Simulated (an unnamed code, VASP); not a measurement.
# ReAu2 (Au-Re-Au stack, (100) layers): VASP beside the unnamed code, part 2 of 2

Wanted: the spread between two codes on one cell, functional and k mesh. The cell is taken from a series of runs on this material, whose earlier steps may have relaxed, scaled, displaced or heated it; both programs get it as it stands.

VASP 6.6.1 and the unnamed code.

So far: The starting structure; VASP: zone-centre phonons, PBE.

## Step 3: unnamed code: zone-centre phonons, PBE

Level of this step: the unnamed code beside VASP: Kohn-Sham DFT, plane waves, PBE (unnamed code).

The unnamed code runs on its default PAW (the set named soft_2) files.

The same cell, functional, mesh and smearing now go to the unnamed code, which takes its cutoff from its data sets.

The input, input.yaml:

```yaml
crystal:
  lattice:
    - [2.7283325482, 0.0, 0.0]
    - [0.0, 2.7283325482, 0.0]
    - [0.0, 0.0, 31.577680479]
  atoms:
    - { symbol: Au, position: [0.0, 0.0, 0.169081167] }
    - { symbol: Re, position: [0.5, 0.5, 0.2357494245] }
    - { symbol: Au, position: [0.0, 0.0, 0.302417682] }
  periodic: [true, true, false]
kpoints:
  mp_grid: { grid: [6, 6, 1] }
hamiltonian:
  xc: pbe
scf:
  occupations: { method: methfessel_paxton, width: 0.2 }
output:
  eigenvalues: true
phonons:
  method: dfpt
  qmesh: [2, 2, 1]
  temperatures: { t_max: 1000, t_step: 50 }
  qpath:
    path: [[0.0, 0.0, 0.0], [0.0, 0.5, 0.0], [0.5, 0.5, 0.0], [0.0, 0.0, 0.0]]
    npoints: 10
```

Command:

```sh
$ dft run input.yaml --threads 4 --pin off --max-ram 16384MiB --backend cpu --events-out ev --progress --plain --runs-dir out
```

Numbers of over 12 decimals in the logs are rounded to 6 here.

Output:

```text
Warning: crystal.symmetry: narrowed to the stabiliser of the run's FFT grids — unitary ops 16 → 8. A phonons.method: dfpt run fills in the rows of the dynamical matrix that it does not solve by its symmetry operations, which is exact only for operations that map its FFT grids onto themselves: filled in by any other, the frequencies could depend on the order in which like atoms are typed, or, by more than the grids' own error, on where the crystal sits among the grids' points. Excluded: 8 operations. The run can therefore solve more perturbations, solve them on more k-points, or both, and cost more. [rest of the remark cut]
Engine: dft, aarch64-unknown-linux-gnu
Pseudopotentials: kind: paw
Pseudopotential: Au, paw, valence charge 19, recommended cutoff 420 eV (normal), Au.paw
Pseudopotential: Re, paw, valence charge 15, recommended cutoff 420 eV (normal), Re.paw
Functional definition: PBE
  parameter kappa = 0.804
  parameter beta = 0.066725
  exchange = pbe_x(kappa = kappa, mu = beta*pi^2/3)
  correlation = pbe_c(beta = beta)
Crystal: 3 atoms, lattice volume = 235.058 Å³
Basis set: ecut = 420 eV, 4701 PW (Γ), exchange–correlation on 40×40×432 points (8 copies of the dense FFT grid, shifted against one another)
Bands: 32, of which v1, the nominal top of the filled ones, is band 27 counted from 1 (26 counted from 0)
Symmetry: 16 space group operations
k-points: 10 of 36 (irreducible under 8 space group operations)
Non-local potential: Au, projectors of the file, l = 0: 3, l = 1: 2, l = 2: 2, l = 3: 1
Non-local potential: Re, projectors of the file, l = 0: 3, l = 1: 2, l = 2: 2, l = 3: 1
PAW form: soft (Blöchl's): semilocal exchange-correlation on the pseudo side does not see the compensation charge
PAW one-centre angular grid: Au, 590 points (default); XC on 64 Gauss nodes
PAW one-centre angular grid: Re, 590 points (default); XC on 64 Gauss nodes
Initial density: superposition of atomic densities (neutral atoms: chi_scale 0, normalization atom), corrected by the library's trained network
Initial wavefunctions: pseudopotential atomic-orbital guess
Functional: x = pbe(κ = 0.804, μ = 0.219515), c = pbe(β = 0.066725)
SCF iter   1: F=—  HF=-37164.448889 eV  |F-HF|=—  |Δ(HF+E_count)|=         —  Δρ=9.55e-3  dr2=6.48e-1  ethr=1.77e-3  ⟨swp⟩=13.9  Hψ=2391  notcnv=0
preconditioner: auto → LDOS  [insulator: Δε(μ)=0.229 eV  Ē_g=7.213 eV  σ=0.200 eV  W_gap=0.54  n_scr=20 (ndim 8)  ℏωp=13.0 eV  f_vac=0.740  D(μ)=1.44/eV (n_scr^D=10)  ε∞_Penn≈4.3  β→1.0]
SCF iter   2: F=—  HF=-37164.414259 eV  |F-HF|=—  |Δ(HF+E_count)|=   3.46e-2  S|Δr|=    0.00e0  Δρ=7.30e-3  dr2=4.21e-1  ethr=1.22e-3  ⟨swp⟩=3.6  Hψ=696  notcnv=0  defer=4
SCF iter   3: F=—  HF=-37164.363635 eV  |F-HF|=—  |Δ(HF+E_count)|=   5.06e-2  S|Δr|=    0.00e0  Δρ=9.47e-4  dr2=4.61e-3  ethr=7.94e-4  ⟨swp⟩=2.6  Hψ=499  notcnv=0  defer=3
SCF iter   4: F=—  HF=-37164.367946 eV  |F-HF|=—  |Δ(HF+E_count)|=   4.31e-3  S|Δr|=    0.00e0  Δρ=7.94e-4  dr2=4.48e-3  ethr=8.70e-6  ⟨swp⟩=4.1  Hψ=896  notcnv=0  defer=1
SCF iter   5: F=—  HF=-37164.367192 eV  |F-HF|=—  |Δ(HF+E_count)|=   7.55e-4  S|Δr|=    0.00e0  Δρ=3.59e-4  dr2=8.79e-4  ethr=8.46e-6  ⟨swp⟩=2.8  Hψ=539  notcnv=0  defer=1
SCF iter   6: F=—  HF=-37164.367074 eV  |F-HF|=—  |Δ(HF+E_count)|=   1.18e-4  S|Δr|=    0.00e0  Δρ=1.45e-4  dr2=9.60e-5  ethr=1.66e-6  ⟨swp⟩=3.4  Hψ=741  notcnv=0  defer=1
SCF iter   7: F=—  HF=-37164.367078 eV  |F-HF|=—  |Δ(HF+E_count)|=   4.30e-6  S|Δr|=    0.00e0  Δρ=7.98e-5  dr2=3.75e-5  ethr=1.81e-7  ⟨swp⟩=3.3  Hψ=574  notcnv=0  defer=1
SCF iter   8: F=—  HF=-37164.367073 eV  |F-HF|=—  |Δ(HF+E_count)|=   5.34e-6  S|Δr|=    0.00e0  Δρ=1.59e-5  dr2=1.16e-6  ethr=7.08e-8  ⟨swp⟩=3.5  Hψ=649  notcnv=0  defer=1
SCF iter   9: F=—  HF=-37164.367058 eV  |F-HF|=—  |Δ(HF+E_count)|=   1.50e-5  S|Δr|=    0.00e0  Δρ=9.92e-6  dr2=4.02e-7  ethr=2.19e-9  ⟨swp⟩=3.8  Hψ=772  notcnv=0  defer=2
SCF iter  10: F=—  HF=-37164.367058 eV  |F-HF|=—  |Δ(HF+E_count)|=   5.63e-8  S|Δr|=    0.00e0  Δρ=2.80e-6  dr2=3.49e-8  ethr=7.58e-10  ⟨swp⟩=3.0  Hψ=604  notcnv=0  defer=2
SCF iter  11: F=—  HF=-37164.367058 eV  |F-HF|=—  |Δ(HF+E_count)|=   1.34e-9  S|Δr|=    0.00e0  Δρ=3.51e-7  dr2=5.95e-10  ethr=6.58e-11  ⟨swp⟩=3.2  Hψ=741  notcnv=0  defer=2
SCF iter  12: F=—  HF=-37164.367058 eV  |F-HF|=—  |Δ(HF+E_count)|=  8.15e-10  S|Δr|=    0.00e0  Δρ=7.48e-8  dr2=1.39e-11  ethr=1.12e-12  ⟨swp⟩=3.9  Hψ=750  notcnv=0  defer=2
SCF iter  13: F=-37164.367058 eV  HF=-37164.367058 eV  |F-HF|=7.28e-11  |Δ(HF+E_count)|=  2.11e-10  S|Δr|=    0.00e0  Δρ=2.04e-8  dr2=6.87e-13  ethr=1.00e-12  ⟨swp⟩=17.6  Hψ=2527  notcnv=0
SCF 1 converged in 13 iterations: F = -37164.367058 eV  dr2 = 6.87e-13
  greatest PAW one-centre occupation: 1.000 electrons in one spin orbital (limit 2), on the Au atom at site 2 (counted from 0), in its partial waves of l = 0
phonons: the bands overlap, so this run is a metal and interpolates without the dipole-dipole term. If the crystal is really an insulator or semiconductor, its LO-TO splitting is missing
NSCF: frozen V_eff on 10 k-points
WARN: eigensolver did not converge (k=0): 1 band(s) unlocked after 2 eigensolves, warm-restarted (20 sweeps on the last) at ethr=2.19e-12 eV (storage-precision floor; scheduled 1.00e-12 eV) (lowest unlocked band 31, counted from 0; max residual 7.17e-4 eV among the unlocked bands, 7.17e-4 eV over every band; other slots of this pass that fall short are told together in one closing line; warning suppressed until the next SCF loop or pass starts)
WARN: eigensolver did not converge in 6 slots of this pass, the one above among them; of largest residual over every band (k=0): 1 band(s) unlocked (lowest unlocked band 31, counted from 0; max residual 7.17e-4 eV among the unlocked bands, 7.17e-4 eV over every band); of lowest unlocked band (k=0): band 31
NSCF: frozen V_eff on 16 k-points
DFPT response loops at q = (0, 0, 0) (fractional): preconditioner auto → none (partly filled bands, converged f_vac=0.743); β = 0.50; Broyden in place of MSR1
NSCF: frozen V_eff on 32 k-points
DFPT response loops at q = (0, -0.5, 0) (fractional): mixed as the last ones told, above
NSCF: frozen V_eff on 32 k-points
DFPT response loops at q = (-0.5, -0.5, 0) (fractional): mixed as the last ones told, above
SCF converged after 13 iterations
Stability not checked: this state was not tested for a lower state beside it, because cold or Methfessel-Paxton smearing, or corrected tetrahedra, fill the levels in a way that the test cannot read (fill_not_monotonic; see scf.lower_state_search)
Free energy (F): -37164.367058 eV
Harris-Foulkes:  -37164.367058 eV  (|F-HF|=7.28e-11)
Internal energy: -37164.376892 eV  (E = F + TS)
E sigma→0 (E₀):  -37164.369516 eV
Entropy (-TS):   0.009834 eV (3.278 meV/atom)
Fermi energy:    -5.186634 eV
Step filling:    the computed levels leave a gap of 0.0205 eV = 0.1 smearing widths at the electron count; against every level under it full and every level over it empty, smearing changes F+E_penalty+E_count by -2.713 meV and its σ→0 estimate by -5.171 meV
--- Per-component energies (eV) ---
  E_band       = -1914.382812
  E_kinetic    = 1745.713535
  E_local      = -201963.882448  (includes V_loc(G=0)·N_el)
  E_nonlocal   = 197.300386
  E_hartree    = 99911.310846
  E_xc         = -857.459859
  E_vxc        = -851.282720  (∫ρ·V_xc dr)
  E_paw        = -28071.537462  (= ΣΔE_a)
  E_vpaw       = -864.856001  (= ΣTr[D̂ρ^β])
  E_aug_tail   = 0.002749  (compensation charges beyond the density's cutoff)
  E_ewald      = 91874.175362
  E_smearing   = 0.009834  (= −TS)
  E_closure    = -0.000000  (closes the sum)
  Σ components = -37164.367058   (vs F -37164.367058, Δ=0.00e0)
--- Band table (eV; the first three rows and the last of 10) ---
  k-point 0: bands = [... 23 lower, -7.9324, -7.4287, -7.3985, -5.8712, -4.3780, -4.1199, -4.1199, -2.9432, ... 1 higher]
  k-point 1: bands = [... 23 lower, -7.8381, -7.8310, -7.5690, -5.7055, -4.8353, -4.0121, -3.6845, -2.0684, ... 1 higher]
  k-point 2: bands = [... 23 lower, -8.3754, -8.1583, -5.9917, -5.7482, -4.7861, -3.9090, -3.1325, -0.1884, ... 1 higher]
  k-point 9: bands = [... 23 lower, -6.1742, -6.1736, -4.4629, -1.8051, -1.8051, -0.9252, 1.2594, 1.6926, ... 1 higher]
--- Phonons (Γ-DFPT): 6 representative perturbations + reference (Σ response iterations 27) ---
  ASR residual: 1.150e-4 → 0.000e0 eV/Å²; symmetrization residual: 7.691e-5 eV/Å²
  The last average, over the group as it would stand without the narrowing to the FFT grids, took up to 4.146e-5 eV/Å² of the zone centre's force constants
  ASR residual per site (eV/Å²): 1.03e-4 1.15e-4 7.37e-5
  Γ frequencies (cm⁻¹): 0.00 0.00 0.00 55.05 55.05 89.76 95.20 95.20 141.61
--- Phonons (arbitrary-q DFPT): 3 irreducible q on the 2×2×1 mesh ---
  q = [0.0000, 0.0000, 0.0000] (star 1, of the zone-centre solve; hermiticity 1.65e-5, symmetrization 1.75e-12, taken by the last average 4.45e-6): -0.00 -0.00 0.00 55.05 55.05 89.76 95.20 95.20 141.61
  q = [0.0000, -0.5000, 0.0000] (star 2, 9 solved perturbations on 16 of 36 k-point pairs; hermiticity 1.07e-5, symmetrization 1.32e-8, taken by the last average 2.45e-6): -103.20 43.21 58.02 71.48 82.04 86.36 114.17 170.83 177.64
  q = [-0.5000, -0.5000, 0.0000] (star 1, 6 solved perturbations in 78 linear systems a pass and spin channel, the states on 16 of 36 k-point pairs; hermiticity 4.40e-7, symmetrization 4.14e-9, taken by the last average 2.21e-6): -51.95 -45.29 -45.29 61.33 90.85 159.03 159.03 167.88 167.88
  sum rule: each row above includes the acoustic sum rule's correction from the zone centre's row sums; it moved no ω² by more than (0.41 cm⁻¹)²
  mesh force constants: q→R imaginary residual 1.48e-17; ASR residual 1.150e-4 → 0.000e0 eV/Å²; symmetrization residual 5.329e-15 eV/Å²
  interpolated dispersion: 31 rows × 9 modes
  density of states and harmonic sums: on the 22×22×1 q-mesh, interpolated from the force constants of a 2×2×1 supercell (no non-analytic term)
  largest difference from the sums on the solved wave vectors: F 1.85e-1 eV, S 2.44e-4 and C_V 5.94e-5 eV/K
  zero-point energy: 0.047261 eV/cell   skipped modes (ω ≤ 0): 108, of them read as no rigid motion or as one in doubt: 105 (1.308e0 modes/cell left out, lowest -103.20 cm⁻¹)   left out of the sums: 1.46e-1 of the cell's modes: C_V's classical limit lies that fraction below 3 k_B per atom; for a crystal, a wire or a layer, F and S can be off by more, and a phonons.interpolated_qmesh denser along its periods is the remedy for the sampling
```

Wall time 92 s (4 threads of Arm Neoverse V1, shared host); peak memory 0.93 GiB.

## Step 4: Side by side

Known differences besides the potentials themselves: the unnamed code cuts the interaction across the vacuum, VASP repeats the sheet without a dipole correction; VASP's run holds the zone centre alone; the data sets hold 53 valence electrons in the unnamed code (on its default PAW (the set named soft_2) files) and 29 in VASP; the cutoff is 420 eV in the unnamed code and 600 eV in VASP. Total energies have different zeros and are not compared.

The two programs side by side:

| quantity | unnamed code | VASP | difference |
| --- | --- | --- | --- |
| optical mode 1 to 2 (cm⁻¹) | 55.0 | 55.1 | -0.15 % |
| optical mode 3 (cm⁻¹) | 89.8 | 90.0 | -0.25 % |
| optical mode 4 to 5 (cm⁻¹) | 95.2 | 94.6 | +0.67 % |
| optical mode 6 (cm⁻¹) | 141.6 | 141.1 | +0.38 % |

Modes are paired by rising frequency, not by their patterns, so a pair may set unlike modes beside each other; they are those without the splitting of longitudinal modes. Where the cell holds vacuum, a pressure given here is an average over it and none of the material.

## Step 5: Summary of results

```
r.m.s. difference of the optical zone-centre modes, each program's sorted by frequency (zone-centre phonons, PBE) : 0.44 cm⁻¹
difference in optical mode 4 to 5 (zone-centre phonons, PBE)                                                      : +0.7 %
```

In words: The r.m.s. difference of the optical zone-centre modes, each program's sorted by frequency is 0.44 cm⁻¹ (zone-centre phonons, PBE). The data sets hold unlike numbers of valence electrons (53 in the unnamed code and 29 in VASP), so part of the differences may come from the potentials. Among the rows given in per cent, the largest difference of the zone-centre phonons, PBE pair is in optical mode 4 to 5, +0.7 %. How closely two codes agree says nothing of how well the functional describes the real material.

[Lines on the potential files, build, host, timing and source positions are cut from VASP's logs without a mark.]

[Logs are printed without paths, hosts, clocks, repeated set-up lines and the standing remarks that a program may print on its own settings, such as how far it seeks lower states.]

[Hosts, paths, dates, database ids (printed as entryN), source tags and the programs' standing remarks are cut or masked in the printed files.]

[VASP runs that did not converge can be left out without a line of their own.]
